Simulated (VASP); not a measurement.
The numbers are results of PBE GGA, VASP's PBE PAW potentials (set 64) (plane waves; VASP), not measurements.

Gaps are without spin-orbit coupling.

Question: Order these relaxed crystals by band gap, smallest first: LaAlO3, Pm-3m (221); CsPbI3, Pm-3m (221); Li3N, P6/mmm (191); GeO2, P3_221 (154).

Answer: Li3N, P6/mmm (191) (1.07 eV), CsPbI3, Pm-3m (221) (1.42 eV), GeO2, P3_221 (154) (3.22 eV), LaAlO3, Pm-3m (221) (3.49 eV)
